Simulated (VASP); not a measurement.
All values below come from PBEsol GGA, VASP's PBE PAW potentials (set 64) (plane waves; VASP).

Input for VASP

### POSCAR
```
Ti
1
    1.4143346062    -2.4496994551     0.0000000000
    1.4143346062     2.4496994551     0.0000000000
    0.0000000000     0.0000000000     4.4705430374
Ti
2
Direct
  0.3333330000   0.6666670000   0.2500000000
  0.6666670000   0.3333330000   0.7500000000
```

### KPOINTS
```
Automatic mesh
0
Gamma
15 15 8
0 0 0
```

**INCAR**
```
SYSTEM = Ti
PREC = Accurate
ENCUT = 500
EDIFF = 1E-6
NELM = 100
ALGO = Normal
LREAL = .FALSE.
LASPH = .TRUE.
ISMEAR = 1
SIGMA = 0.1
GGA = PS
LMAXMIX = 4
LWAVE = .FALSE.
LCHARG = .FALSE.
IBRION = 2
ISIF = 3
NSW = 40
EDIFFG = -0.02
PSTRESS = 200
```

POTCAR, in this order: Ti_sv (PBE.64 set). Program: vasp_std.

Energy and stress use the plane-wave basis of the starting cell.

Predict the energy per atom (σ→0), volume per atom, band gap (on the k-mesh).

energy per atom (σ→0): -8218 meV/atom
band gap (on the k-mesh): none (metal, semimetal or under 0.01 eV)
volume per atom: 14.57 Å^3/atom

**OSZICAR**
```
...
DAV:   5    -0.164362567789E+02    0.76229E-07   -0.78770E-07  3240   0.105E-02
   7 F= -.12799417E+02 E0= -.12799766E+02  d E =-.272299E-03
       N       E                     dE             d eps       ncg     rms          rms(c)
DAV:   1    -0.164361652119E+02    0.91643E-04   -0.19791E-03  4520   0.646E-01    0.408E-02
DAV:   2    -0.164361449562E+02    0.20256E-04   -0.10939E-04  4336   0.134E-01    0.215E-02
DAV:   3    -0.164361353483E+02    0.96079E-05   -0.33463E-05  6312   0.644E-02    0.275E-03
DAV:   4    -0.164361353622E+02   -0.13853E-07   -0.26439E-06  3680   0.247E-02
   8 F= -.12799420E+02 E0= -.12799772E+02  d E =-.275153E-03
```

The compound is Ti in the hcp structure. This run relaxes it under an external pressure of 20 GPa. F and E0 in OSZICAR include the pressure–volume term, while the energy per atom leaves it out. Symmetry was kept, so distortions that lower it aren't found.
